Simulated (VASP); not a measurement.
Input:

```xyz
4
Lattice="1.8120 -3.1384 0.0000 1.8120 3.1384 0.0000 0.0000 0.0000 5.4372" Properties=species:S:1:pos:R:3 pbc="T T T"
Mn     0.0000     0.0000     2.7186
Mn     0.0000     0.0000     0.0000
As     1.8120     1.0461     1.3593
As     1.8120    -1.0461     4.0779
```
Starting moments (μB, in the order of the record's atoms Mn Mn As As): 2.7 2.7 -0.1 -0.1.

Computed with optB86b-vdW, VASP's PBE PAW potentials (set 64) (plane waves; VASP). Run with 520 eV cut-off, 11×11×7 Γ-centred mesh, tetrahedra with Blöchl corrections, potentials Mn_pv As.

Question: Predict the cell moment, energy per atom (σ→0), band gap (on the k-mesh) with the smallest direct gap where there is one.

Answer: 
```
Property                                                    Result
------------------------  ----------------------------------------
band gap (on the k-mesh)  none (metal, semimetal or under 0.01 eV)
cell moment                                                5.20 μB
energy per atom (σ→0)                               -4.777 eV/atom
```

Question: Give the moment on each site (PAW-sphere projection).

Answer: 
| site | moment (μB) |
|---|---|
| Mn1 | 2.65 |
| Mn2 | 2.65 |
| As3 | -0.10 |
| As4 | -0.10 |

The compound is MnAs in the NiAs type structure. It was relaxed first, which changed the volume by -9 %.
